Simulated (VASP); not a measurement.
Method: PBEsol GGA, VASP's PBE PAW potentials (set 64) (plane waves; VASP).

Input for VASP

POSCAR:
```
CdS
1.0
  1.9461875949  -3.3708948813   0.0000000000
  1.9461875949   3.3708948813   0.0000000000
  0.0000000000   0.0000000000   6.4122124808
Cd S
2 2
Direct
  0.6666670000   0.3333330000   0.5022548979
  0.3333330000   0.6666670000   0.0022548979
  0.6666670000   0.3333330000   0.8747451021
  0.3333330000   0.6666670000   0.3747451021
```

File KPOINTS:
```
Automatic mesh
0
Gamma
6 6 4
0 0 0
```

**INCAR**
```
IBRION = 2
ISIF = 3
LCHARG = .FALSE.
PREC = Accurate
LASPH = .TRUE.
NELM = 100   ! most electronic steps
EDIFF = 1E-7   ! SCF stop (eV)
LWAVE = .FALSE.
NSW = 40   ! most ionic steps
LMAXMIX = 4   ! l cut-off of mixed one-centre charges
SYSTEM = CdS
PSTRESS = 150   ! kbar
SIGMA = 0.05
ISMEAR = 0
ALGO = Normal
EDIFFG = -0.01   ! ionic stop
GGA = PS   ! PBEsol
LREAL = .FALSE.   ! projection in real space or not
ENCUT = 480
```

POTCAR, in this order: Cd S (PBE.64 set). Program: vasp_std.

Output of the run:

OUTCAR:
```
 ion  position               nearest neighbor table
   1  0.667  0.333  0.502-   3 2.39   4 2.39   4 2.39   4 2.39
   2  0.333  0.667  0.002-   4 2.39   3 2.39   3 2.39   3 2.39
   3  0.667  0.333  0.875-   1 2.39   2 2.39   2 2.39   2 2.39
   4  0.333  0.667  0.375-   2 2.39   1 2.39   1 2.39   1 2.39
  LATTYP: Found a hexagonal cell.
 ALAT       =     3.8923743981
 C/A-ratio  =     1.6473781360
 Subroutine PRICEL returns:
 Original cell was already a primitive cell.
 Subroutine GETGRP returns: Found 12 space group operations
The static configuration has the point symmetry C_3v.
 The point group associated with its full space group is C_6v.
The dynamic configuration has the point symmetry C_3v.
 Subroutine INISYM returns: Found 12 space group operations
 Subroutine IBZKPT returns following result:
 Found     21 irreducible k-points:

 Following reciprocal coordinates:
            Coordinates               Weight
  0.000000  0.000000  0.000000      1.000000
  0.166667  0.000000  0.000000      6.000000
  0.333333  0.000000  0.000000      6.000000
  0.500000  0.000000  0.000000      3.000000
  0.166667  0.166667  0.000000      6.000000
...
```

### OSZICAR
```
       N       E                     dE             d eps       ncg     rms          rms(c)
DAV:   1     0.250615479183E+03    0.25062E+03   -0.17677E+04   924   0.146E+03
DAV:   2    -0.139262243959E+01   -0.25201E+03   -0.24648E+03  1020   0.366E+02
DAV:   3    -0.139165220160E+02   -0.12524E+02   -0.12489E+02  1104   0.848E+01
DAV:   4    -0.140459543123E+02   -0.12943E+00   -0.12937E+00  1044   0.846E+00
DAV:   5    -0.140481900839E+02   -0.22358E-02   -0.22356E-02  1152   0.107E+00    0.169E+01
DAV:   6    -0.130503154320E+02    0.99787E+00   -0.23937E+00  1220   0.203E+01    0.123E+01
DAV:   7    -0.130414577293E+02    0.88577E-02   -0.13279E+00  1050   0.725E+00    0.336E+00
DAV:   8    -0.130121802033E+02    0.29278E-01   -0.25693E-01  1108   0.587E+00    0.828E-01
DAV:   9    -0.130117926352E+02    0.38757E-03   -0.26458E-02  1068   0.234E+00    0.213E-01
DAV:  10    -0.130116543381E+02    0.13830E-03   -0.12969E-03  1110   0.492E-01    0.583E-02
DAV:  11    -0.130117137517E+02   -0.59414E-04   -0.27518E-04  1010   0.139E-01    0.283E-02
DAV:  12    -0.130117160295E+02   -0.22779E-05   -0.56582E-05  1202   0.934E-02    0.184E-02
DAV:  13    -0.130117180125E+02   -0.19829E-05   -0.11095E-05  1026   0.429E-02    0.579E-03
DAV:  14    -0.130117179788E+02    0.33681E-07   -0.96518E-07  1146   0.717E-03
   1 F= -.51349421E+01 E0= -.51349421E+01  d E =-.513494E+01
```

OUTCAR:
```
------------------------ aborting loop because EDIFF is reached ----------------------------------------
  FORCE on cell =-STRESS in cart. coord.  units (eV):
  Direction    XX          YY          ZZ          XY          YZ          ZX
  --------------------------------------------------------------------------------------
  Total        7.8648766      7.8648723      7.8611658      0.0000000      0.0000000      0.0000000
  in kB      149.7733983    149.7733171    149.7027330      0.0000000      0.0000000      0.0000000
  external PRESSURE =      -0.2501839 kB  Pullay stress =     150.0000000 kB
  volume of cell :       84.13
      direct lattice vectors                 reciprocal lattice vectors
     1.946187595 -3.370894881  0.000000000     0.256912541 -0.148328565  0.000000000
     1.946187595  3.370894881  0.000000000     0.256912541  0.148328565  0.000000000
     0.000000000  0.000000000  6.412212481     0.000000000  0.000000000  0.155952412
  FREE ENERGIE OF THE ION-ELECTRON SYSTEM (eV)
  ---------------------------------------------------
  free  energy   TOTEN  =       -13.0117179788 eV

  energy  without entropy=      -13.0117179788  energy(sigma->0) =      -13.01171798
  enthalpy is  TOTEN    =        -5.1349421264 eV   P V=        7.8767758524

 reached required accuracy - stopping structural energy minimisation
```
(Selected blocks of OUTCAR.)

The compound is CdS in the wurtzite structure. It was relaxed first under an external pressure of 15 GPa. Real CdS turns to rocksalt well below this pressure, so the wurtzite cell here is a metastable one, kept by the starting structure and its symmetry.
